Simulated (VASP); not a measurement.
TlBr (CsCl type): the cohesive energy from VASP (plane waves, PAW) at several levels of theory. Atoms are spin-polarised in a large box without symmetry, with the spin fixed by Hund's rule, and may not be in the lowest state of each functional; no zero-point energy is added. Spin-orbit coupling is left out, which shifts such energies by up to tenths of an eV for the heavy elements here.

| level | cohesive energy (eV/atom) | error against measurement |
|---|---|---|
| LDA | 3.14 | +29.2 % |
| PBE | 2.53 | +4.0 % |
| PBEsol | 2.79 | +14.7 % |
| revPBE | 2.25 | -7.3 % |
| RPBE | 2.25 | -7.6 % |
| PW91 | 2.60 | +6.9 % |
| HSE06 | 2.49 | +2.3 % |

Measured: 2.43 eV/atom at 0 K (as given by CRC Handbook of Chemistry and Physics, Standard Thermodynamic Properties of Chemical Substances; atomisation enthalpy at 298 K (2.421) less the gas atoms' H298-H0 (0.064; 5/2 kT for Tl), plus the solid's thermal (0.068) and zero-point (0.010) energy from a Debye model with theta = 101 K fitted to S(298) = 120.5 J/(mol K); atoms in their measured spin-orbit ground levels; the uncertainty is an estimate of this correction alone).

The cell of the LDA run:

```cif
data_BrTl
_chemical_formula_sum 'Tl1 Br1'
_space_group_name_H-M_alt 'P 1'
_space_group_IT_number 1
_cell_length_a 3.84272
_cell_length_b 3.84272
_cell_length_c 3.84272
_cell_angle_alpha 90.000
_cell_angle_beta 90.000
_cell_angle_gamma 90.000
loop_
_space_group_symop_operation_xyz
  'x, y, z'
loop_
_atom_site_label
_atom_site_type_symbol
_atom_site_fract_x
_atom_site_fract_y
_atom_site_fract_z
_atom_site_occupancy
Tl1 Tl 0.00000 0.00000 0.00000 1
Br1 Br 0.50000 0.50000 0.50000 1
```

Only levels that ran to the end are used. Left out are those held back, those with too coarse a band path, GW runs whose mesh misses a band edge, hybrids' fits of cells that aren't cubic and levels without matching references; a question may draw on a part of the rest.
